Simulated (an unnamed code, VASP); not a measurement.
# Zn3GaNO3: VASP beside the unnamed code, part 2 of 2

Aim: how closely do two programs agree when they are given the same cell, functional and k mesh? The cell is generated by rule, not measured, and may not be a known phase. The cell is taken from a series of runs on this material, whose earlier steps may have relaxed, scaled, displaced or heated it; both programs get it as it stands.

VASP 6.6.1 and the unnamed code.

So far: Set-up; the unnamed code: relaxation of cell and atoms, PBEsol, pair 1.

**3. VASP: relaxation of cell and atoms, PBEsol, pair 1**

Level of this step: PBEsol; plane waves and PAW (Ga_d, N, O, Zn); invented cell (VASP).

The same cell, functional, mesh and smearing now go to VASP, with its own data sets.

Lines of VASP's logs that name or quote its potential files are left out.

Contents of INCAR:

```
SYSTEM = Zn3GaNO3
PREC = Accurate
ENCUT = 600
EDIFF = 1E-07
NELM = 120
ISMEAR = 0
SIGMA = 0.1
LREAL = .FALSE.
ALGO = Normal
GGA = PS
NBANDS = 44
LORBIT = 11
LWAVE = .FALSE.
LCHARG = .FALSE.
ISIF = 3
IBRION = 2
NSW = 80
EDIFFG = -0.005
LASPH = .TRUE.
GGA_COMPAT = .FALSE.
NELMIN = 4
KPAR = 2
```

Contents of POSCAR:

```
Zn3GaNO3
1.0
    3.2512810000      0.0000000000      0.0000000000
   -1.6256410000      2.8156920000      0.0000000000
    0.0000000000      0.0000000000     10.3762250000
Ga N O Zn
1 1 3 3
Direct
    0.3333334359      0.6666666667      0.0126346528
    0.3333334359      0.6666666667      0.1886817219
    0.6666668717      0.3333333333      0.4444719539
    0.3333334359      0.6666666667      0.6910985450
    0.6666668717      0.3333333333      0.9383942619
    0.6666668717      0.3333333333      0.2460734034
    0.3333334359      0.6666666667      0.4919631176
    0.6666668717      0.3333333333      0.7366822712
```

Contents of KPOINTS:

```
Automatic mesh
0
Gamma
12 12 4
0 0 0
```

Potentials, in the order of the species: Ga_d, N, O and Zn (PBE family, release 64).

Started as:

```console
$ mpirun -np 2 vasp_std
```

Numbers of over 12 decimals in the logs are rounded to 6 here.

Log:

```text
[banner, memory and clock lines left out]
running    2 mpi-ranks, on    1 nodes
 distrk:  each k-point on    1 cores,    2 groups
 distr:  one band on    1 cores,    1 groups

 POSCAR found type information on POSCAR GaN O Zn
 POSCAR found :  4 types and       8 ions
|                                                                             |
|               ----> ADVICE to this user running VASP <----                  |
|                                                                             |
|     You enforced a specific xc type in the INCAR file but a different       |
|     [... a line on the potential file left out ...]
|     I HOPE YOU KNOW WHAT YOU ARE DOING!                                     |
|                                                                             |

 LDA part: xc-table for (Slater+PW92), standard interpolation
 POSCAR, INCAR and KPOINTS ok, starting setup
 FFT: planning ... GRIDC
 FFT: planning ... GRID_SOFT
 FFT: planning ... GRID
 WAVECAR not read
 entering main loop
       N       E                     dE             d eps       ncg     rms          rms(c)
DAV:   1     0.822980896387E+03    0.82298E+03   -0.37607E+04  6144   0.284E+03
DAV:   2     0.105495809820E+03   -0.71749E+03   -0.68844E+03  6160   0.657E+02
DAV:   3    -0.370058796555E+02   -0.14250E+03   -0.13934E+03  6632   0.235E+02
DAV:   4    -0.472685468541E+02   -0.10263E+02   -0.10162E+02  7284   0.656E+01
DAV:   5    -0.474873075925E+02   -0.21876E+00   -0.21810E+00  6956   0.983E+00    0.192E+01
DAV:   6    -0.407489693483E+02    0.67383E+01   -0.19917E+01 10812   0.746E+01    0.111E+01
DAV:   7    -0.412552016581E+02   -0.50623E+00   -0.71184E+00  6572   0.182E+01    0.693E+00
DAV:   8    -0.412675590132E+02   -0.12357E-01   -0.22699E+00  9072   0.164E+01    0.280E+00
DAV:   9    -0.411019490145E+02    0.16561E+00   -0.61007E-01  9824   0.881E+00    0.103E+00
DAV:  10    -0.410995329000E+02    0.24161E-02   -0.16062E-01  8028   0.349E+00    0.369E-01
DAV:  11    -0.411003424598E+02   -0.80956E-03   -0.14474E-02  7060   0.111E+00    0.184E-01
DAV:  12    -0.411003757437E+02   -0.33284E-04   -0.20046E-03  8652   0.740E-01    0.897E-02
DAV:  13    -0.411003741639E+02    0.15798E-05   -0.56334E-04  7660   0.355E-01    0.328E-02
DAV:  14    -0.411003797082E+02   -0.55443E-05   -0.13414E-04  7852   0.105E-01    0.179E-02
DAV:  15    -0.411003812182E+02   -0.15100E-05   -0.22261E-05  8044   0.678E-02    0.134E-02
DAV:  16    -0.411003817429E+02   -0.52466E-06   -0.10472E-05  8976   0.510E-02    0.834E-03
DAV:  17    -0.411003810990E+02    0.64381E-06   -0.54560E-06  9428   0.294E-02    0.212E-03
DAV:  18    -0.411003813195E+02   -0.22044E-06   -0.28648E-06  6640   0.119E-02    0.170E-03
DAV:  19    -0.411003812541E+02    0.65396E-07   -0.12575E-07  4828   0.832E-03
   1 F= -.41100381E+02 E0= -.41098033E+02  d E =-.411004E+02
[...]
2 F= -.41101001E+02 E0= -.41098664E+02  d E =-.620114E-03
[...]
3 F= -.41101453E+02 E0= -.41099112E+02  d E =-.107222E-02
[...]
4 F= -.41101492E+02 E0= -.41099147E+02  d E =-.388868E-04
[...]
5 F= -.41101494E+02 E0= -.41099149E+02  d E =-.402259E-04
[...]
6 F= -.41101517E+02 E0= -.41099175E+02  d E =-.228258E-04
[...]
7 F= -.41101519E+02 E0= -.41099178E+02  d E =-.252493E-04
 curvature:  -0.94 expect dE=-0.857E-05 dE for cont linesearch -0.133E-09
 trial: gam= 0.18854 g(F)=  0.907E-05 g(S)=  0.891E-07 ort = 0.904E-07 (trialstep = 0.973E+00)
 search vector abs. value=  0.112E-04
 bond charge predicted
       N       E                     dE             d eps       ncg     rms          rms(c)
DAV:   1    -0.411015180497E+02    0.88832E-06   -0.27361E-03  6096   0.284E-01    0.108E-02
DAV:   2    -0.411015255880E+02   -0.75384E-05   -0.85051E-05  7288   0.635E-02    0.490E-03
DAV:   3    -0.411015254935E+02    0.94509E-07   -0.22433E-06  7756   0.115E-02    0.352E-03
DAV:   4    -0.411015253118E+02    0.18173E-06   -0.35145E-07  6508   0.124E-02    0.800E-04
DAV:   5    -0.411015253358E+02   -0.23987E-07   -0.40980E-07  6704   0.499E-03
   8 F= -.41101525E+02 E0= -.41099184E+02  d E =-.638409E-05
 trial-energy change:   -0.000006  1 .order   -0.000006   -0.000009   -0.000004
 step:   1.6188(harm=  1.6188)  dis= 0.00067  next Energy=   -41.101526 (dE=-0.743E-05)
 reached required accuracy - stopping structural energy minimisation
```

OUTCAR, selected parts (step 3):

```text
ion  position               nearest neighbor table
   1  0.333  0.667  0.013-   2 1.83   5 2.03   5 2.03   5 2.03
   2  0.333  0.667  0.189-   1 1.83   6 1.97   6 1.97   6 1.97
   3  0.667  0.333  0.444-   7 1.94   7 1.94   7 1.94   6 2.06
   4  0.333  0.667  0.691-   8 1.94   8 1.94   8 1.94   7 2.07
   5  0.667  0.333  0.938-   1 2.03   1 2.03   1 2.03   8 2.09
   6  0.667  0.333  0.246-   2 1.97   2 1.97   2 1.97   3 2.06
   7  0.333  0.667  0.492-   3 1.94   3 1.94   3 1.94   4 2.07
   8  0.667  0.333  0.737-   4 1.94   4 1.94   4 1.94   5 2.09

  LATTYP: Found a hexagonal cell.
 ALAT       =     3.2512810000
 C/A-ratio  =     3.1914267023

 Subroutine GETGRP returns: Found  6 space group operations
 (whereof  6 operations were pure point group operations)

The static configuration has the point symmetry C_3v.

 Found     69 irreducible k-points:

   k-points           NKPTS =     69   k-points in BZ     NKDIM =     69   number of bands    NBANDS=     44

   dimension x,y,z NGX =    28 NGY =   28 NGZ =   84
   dimension x,y,z NGXF=    56 NGYF=   56 NGZF=  168

   ENCUT  =  600.0 eV  44.10 Ry    6.64 a.u.   6.49  6.49 20.72*2*pi/ulx,y,z

   NELECT =      72.0000    total number of electrons

 k-points in reciprocal lattice and weights: Automatic mesh
   0.00000000  0.00000000  0.00000000       0.002
   0.08333333 -0.00000000  0.00000000       0.010
   0.16666667 -0.00000000  0.00000000       0.010
   0.25000000  0.00000000  0.00000000       0.010
   0.33333333  0.00000000  0.00000000       0.010
   0.41666667 -0.00000000  0.00000000       0.010
   0.50000000  0.00000000  0.00000000       0.005
   0.08333333  0.08333333  0.00000000       0.010
   0.16666667  0.08333333  0.00000000       0.021
[...]
0.33333333  0.25000000  0.50000000       0.021
   0.33333333  0.33333333  0.50000000       0.003

 average (electrostatic) potential at core
       1 -67.2887       2 -64.3614       3 -72.0039       4 -72.5170       5 -73.6710
       6 -34.1358       7 -34.5628       8 -35.1212

 E-fermi :   3.5744

 k-point     1 :       0.0000    0.0000    0.0000
  band No.  band energies     occupation
    ...
     31       1.3641      2.00000
     32       1.7462      2.00000
     33       1.9529      2.00000
     34       1.9529      2.00000
     35       2.2272      2.00000
     36       3.7228      0.03583
     37       3.7228      0.03582
     38       4.7080      0.00000
     39       5.8495      0.00000
     40       7.4645      0.00000
    ...

 k-point     2 :       0.0833   -0.0000    0.0000
  band No.  band energies     occupation
    ...
     32       1.5961      2.00000
     33       1.7346      2.00000
     34       1.8683      2.00000
     35       2.5611      2.00000
     36       3.4793      1.82113
     37       3.6248      0.47639
     38       4.9495      0.00000
     39       6.0749      0.00000
     40       7.7835      0.00000
     41      10.1094      0.00000
    ...

 k-point     3 :       0.1667   -0.0000    0.0000
  band No.  band energies     occupation
    ...
     32       1.0591      2.00000
     33       1.6357      2.00000
     34       1.6513      2.00000
     35       2.2747      2.00000
     36       3.3626      1.99726
     37       3.7357      0.02254
     38       5.5156      0.00000
     39       6.5783      0.00000
     40       8.3879      0.00000
     41       9.7261      0.00000
    ...

  Total        0.0010265      0.0010265      0.0032594     -0.0000000      0.0000000     -0.0000000
  in kB        0.0172422      0.0172422      0.0547489     -0.0000000      0.0000000     -0.0000000
  external PRESSURE =       0.0297444 kB  Pullay stress =       0.0000000 kB

  energy-cutoff  :      600.00
  volume of cell :       95.38
      direct lattice vectors                 reciprocal lattice vectors
     3.257401661 -0.000000001 -0.000000000     0.306993151  0.177242629  0.000000000
    -1.628701332  2.820992649 -0.000000000     0.000000000  0.354485149  0.000000000
    -0.000000000 -0.000000000 10.379911135     0.000000000  0.000000000  0.096339938

 POSITION                                       TOTAL-FORCE (eV/Angst)
 -----------------------------------------------------------------------------------
     -0.00000      1.88066      0.13423         0.000000     -0.000000     -0.001088
     -0.00000      1.88066      1.95743         0.000000     -0.000000     -0.000397
      1.62870      0.94033      4.61268        -0.000000     -0.000000     -0.002213
     -0.00000      1.88066      7.17392         0.000000     -0.000000      0.002726
      1.62870      0.94033      9.74121        -0.000000     -0.000000      0.002090
      1.62870      0.94033      2.55078         0.000000     -0.000000      0.001504
     -0.00000      1.88066      5.10587         0.000000      0.000000     -0.003106
      1.62870      0.94033      7.64855         0.000000     -0.000000      0.000483
 -----------------------------------------------------------------------------------
    total drift:                               -0.002326     -0.000001      0.000642

  FREE ENERGIE OF THE ION-ELECTRON SYSTEM (eV)
  ---------------------------------------------------
  free  energy   TOTEN  =       -41.1015253358 eV

  energy  without entropy=      -41.0968427371  energy(sigma->0) =      -41.09918404

 reached required accuracy - stopping structural energy minimisation

 total charge
# of ion       s       p       d       tot
------------------------------------------
    1        0.812   0.729  10.149  11.690
    2        1.232   2.443   0.000   3.675
    3        1.542   3.444   0.000   4.986
    4        1.542   3.447   0.000   4.989
    5        1.563   3.394   0.000   4.958
    6        0.530   0.575   9.862  10.967
    7        0.470   0.501   9.906  10.877
    8        0.470   0.497   9.905  10.873
--------------------------------------------------
tot          8.161  15.032  39.823  63.016

[... 3 further parts left out ...]
```

**4. Differences**

Known differences besides the potentials themselves: the cutoff is 420 eV in the unnamed code and 600 eV in VASP; the unnamed code makes its cores anew for this functional, VASP keeps those of its PBE data sets; the unnamed code adds a Pulay correction to the stress that steers its cell, VASP none. Total energies have different zeros and are not compared.

The two programs side by side:

| quantity | unnamed code | VASP | difference |
| --- | --- | --- | --- |
| volume (Å³) | 95.00 | 95.38 | -0.40 % |
| edge a after relaxation, in the typed setting (Å) | 3.252 | 3.257 | -0.15 % |
| edge c after relaxation, in the typed setting (Å) | 10.369 | 10.380 | -0.10 % |

**5. VASP: relaxation of cell and atoms, PBEsol, pair 2**

The relaxed volume is the usual yardstick between codes: in a stiff, nearly cubic crystal its relative difference is about their pressure difference at one cell divided by the bulk modulus.

Edit INCAR of step 3 so:

```diff
@@ -5,4 +5,4 @@
 NELM = 120
-ISMEAR = 0
-SIGMA = 0.1
+ISMEAR = 1
+SIGMA = 0.2
 LREAL = .FALSE.
```

Contents of POSCAR:

```
Zn3GaNO3
1.0
    3.2525490000      0.0000000000      0.0000000000
   -1.6262740000      2.8167900000      0.0000000000
    0.0000000000      0.0000000000     10.3691560000
Ga N O Zn
1 1 3 3
Direct
    0.3333332308      0.6666666667      0.0127525326
    0.3333332308      0.6666666667      0.1887961759
    0.6666664617      0.3333333333      0.4445820856
    0.3333332308      0.6666666667      0.6911508516
    0.6666664617      0.3333333333      0.9383876566
    0.6666664617      0.3333333333      0.2459198222
    0.3333332308      0.6666666667      0.4918010685
    0.6666664617      0.3333333333      0.7366096141
```

KPOINTS is that of step 3.

Started as:

```console
$ mpirun -np 2 vasp_std
```

Log:

```text
[banner, memory and clock lines left out]
running    2 mpi-ranks, on    1 nodes
[...]
[... a notice as in an earlier step ...]

 LDA part: xc-table for (Slater+PW92), standard interpolation
 POSCAR, INCAR and KPOINTS ok, starting setup
[...]
entering main loop
       N       E                     dE             d eps       ncg     rms          rms(c)
DAV:   1     0.823667272214E+03    0.82367E+03   -0.37686E+04  6156   0.284E+03
DAV:   2     0.105753354799E+03   -0.71791E+03   -0.68885E+03  6176   0.655E+02
DAV:   3    -0.369700314597E+02   -0.14272E+03   -0.13963E+03  6604   0.235E+02
DAV:   4    -0.472612425592E+02   -0.10291E+02   -0.10190E+02  7316   0.659E+01
[...]
DAV:  17    -0.410986448929E+02    0.63917E-06   -0.53125E-06  9348   0.293E-02    0.198E-03
DAV:  18    -0.410986451163E+02   -0.22343E-06   -0.28197E-06  6624   0.118E-02    0.169E-03
DAV:  19    -0.410986450514E+02    0.64942E-07   -0.12694E-07  4840   0.887E-03
   1 F= -.41098645E+02 E0= -.41097923E+02  d E =-.410986E+02
[... from here on, the cycles between the ionic steps are left out ...]
   2 F= -.41099164E+02 E0= -.41098477E+02  d E =-.519230E-03
   3 F= -.41099510E+02 E0= -.41098810E+02  d E =-.865382E-03
   4 F= -.41099511E+02 E0= -.41098811E+02  d E =-.865512E-03
   5 F= -.41099528E+02 E0= -.41098819E+02  d E =-.172050E-04
   6 F= -.41099528E+02 E0= -.41098821E+02  d E =-.177912E-04
   7 F= -.41099543E+02 E0= -.41098837E+02  d E =-.141643E-04
   8 F= -.41099545E+02 E0= -.41098842E+02  d E =-.171360E-04
   9 F= -.41099549E+02 E0= -.41098844E+02  d E =-.377483E-05
 trial-energy change:   -0.000004  1 .order   -0.000004   -0.000005   -0.000002
 step:   1.7989(harm=  1.7989)  dis= 0.00046  next Energy=   -41.099550 (dE=-0.469E-05)
 reached required accuracy - stopping structural energy minimisation
```

From OUTCAR (step 5):

```text
  Total        0.0009554      0.0009554      0.0065693      0.0000000     -0.0000000     -0.0000000
  in kB        0.0160489      0.0160489      0.1103482      0.0000000     -0.0000000     -0.0000000
  external PRESSURE =       0.0474820 kB  Pullay stress =       0.0000000 kB

 POSITION                                       TOTAL-FORCE (eV/Angst)
 -----------------------------------------------------------------------------------
      0.00000      1.88088      0.13440         0.000000     -0.000000     -0.000405
      0.00000      1.88088      1.95733         0.000000     -0.000000     -0.000662
      1.62889      0.94044      4.61222        -0.000000     -0.000000     -0.002589
      0.00000      1.88088      7.17272         0.000000      0.000000      0.001257
      1.62889      0.94044      9.73922        -0.000000     -0.000000     -0.000970
      1.62889      0.94044      2.54986         0.000000     -0.000000      0.001730
      0.00000      1.88088      5.10398         0.000000     -0.000000     -0.001052
      1.62889      0.94044      7.64599         0.000000     -0.000000      0.002692
 -----------------------------------------------------------------------------------
    total drift:                                0.002329      0.000000      0.000777

  FREE ENERGIE OF THE ION-ELECTRON SYSTEM (eV)
  ---------------------------------------------------
  free  energy   TOTEN  =       -41.0995492659 eV

  energy  without entropy=      -41.0974344629  energy(sigma->0) =      -41.09884433

[... 2 parts as in an earlier step ...]

[... 2 further parts left out ...]
[key lines of the parts left out:]
E-fermi :   3.5726
```

**6. The unnamed code: relaxation of cell and atoms, PBEsol, pair 2**

The same cell, functional, mesh and smearing now go to the unnamed code, which takes its cutoff from its data sets.

The cell is taken from a series of runs on this material, whose earlier steps may have relaxed, scaled, displaced or heated it; both programs get it as it stands.

Contents of input.yaml:

```yaml
crystal:
  lattice:
    - [3.2525487255, 0.0, 0.0]
    - [-1.6262743628, 2.8167898234, 0.0]
    - [0.0, 0.0, 10.3691555808]
  atoms:
    - { symbol: Ga, position: [0.3333333333, 0.6666666667, 0.0127525742] }
    - { symbol: "N", position: [0.3333333333, 0.6666666667, 0.1887962302] }
    - { symbol: O, position: [0.6666666667, 0.3333333333, 0.4445820672] }
    - { symbol: O, position: [0.3333333333, 0.6666666667, 0.6911508927] }
    - { symbol: O, position: [0.6666666667, 0.3333333333, 0.9383876859] }
    - { symbol: Zn, position: [0.6666666667, 0.3333333333, 0.245919866] }
    - { symbol: Zn, position: [0.3333333333, 0.6666666667, 0.4918010505] }
    - { symbol: Zn, position: [0.6666666667, 0.3333333333, 0.7366096334] }
kpoints:
  mp_grid: { grid: [12, 12, 4] }
hamiltonian:
  xc: pbesol
scf:
  occupations: { method: methfessel_paxton, width: 0.2 }
output:
  forces: true
  stress: true
  eigenvalues: true
relax:
  adjacent_minimum: "off"
  f_tol: 0.001
  max_steps: 60
  cell: { stress_tol: 0.01 }
```

Started as:

```console
$ dft run input.yaml --threads 4 --pin off --max-ram 14336MiB --backend cpu --events-out ev --progress --plain --runs-dir out
```

Log:

```text
[...]
Crystal: 8 atoms, lattice volume = 95.000 Å³
Basis set: ecut = 420 eV, 1895 PW (Γ), exchange–correlation on 48×48×144 points (8 copies of the dense FFT grid, shifted against one another)
Bands: 44, of which v1, the nominal top of the filled ones, is band 36 counted from 1 (35 counted from 0)
Symmetry: 6 space group operations
[...]
k-points: 69 of 576 (time reversal used)
[...]
atoms:
    - { symbol: Ga, position: [0.333333, 0.666667, 0.012757] }
    - { symbol: N, position: [0.333333, 0.666667, 0.188812] }
    - { symbol: O, position: [0.666667, 0.333333, 0.444665] }
    - { symbol: O, position: [0.333333, 0.666667, 0.691212] }
    - { symbol: O, position: [0.666667, 0.333333, 0.938400] }
    - { symbol: Zn, position: [0.666667, 0.333333, 0.245876] }
    - { symbol: Zn, position: [0.333333, 0.666667, 0.491739] }
    - { symbol: Zn, position: [0.666667, 0.333333, 0.736539] }
[key lines of the parts left out:]
SCF converged after 7 iterations
Free energy (F): -15648.085106 eV
Fermi energy:    9.199614 eV
P = ⅓ Tr σ = -0.0005 GPa (-0.005 kbar)
```

It took 68 s on 4 threads of Arm Neoverse V1, shared host; peak memory 0.58 GiB.

**7. Differences**

The two programs side by side:

| quantity | unnamed code | VASP | difference |
| --- | --- | --- | --- |
| volume (Å³) | 95.00 | 95.38 | -0.40 % |
| edge a after relaxation, in the typed setting (Å) | 3.253 | 3.258 | -0.15 % |
| edge c after relaxation, in the typed setting (Å) | 10.368 | 10.377 | -0.09 % |

**8. Summary of results**

| Quantity | Value |
| --- | --- |
| difference in volume (relaxation of cell and atoms, PBEsol, pair 1) | -0.40 % |
| difference in volume (relaxation of cell and atoms, PBEsol, pair 2) | -0.40 % |

What this shows: The difference in volume is -0.40 % (relaxation of cell and atoms, PBEsol, pair 1), within the 1.2 % picked in this series as the mark of a large difference, as far as the stopping tolerances let one tell. 1 further pair of this series is not shown here. How closely two codes agree says nothing of how well the functional describes the real material.

[Lines on the potential files, build, host, timing and source positions are cut from VASP's logs without a mark.]

[Logs are printed without paths, hosts, clocks, repeated set-up lines and the standing remarks that a program may print on its own settings, such as how far it seeks lower states.]

[Hosts, paths, dates, database ids (printed as entryN), source tags and the programs' standing remarks are cut or masked in the printed files.]

[VASP runs that did not converge can be left out without a line of their own.]
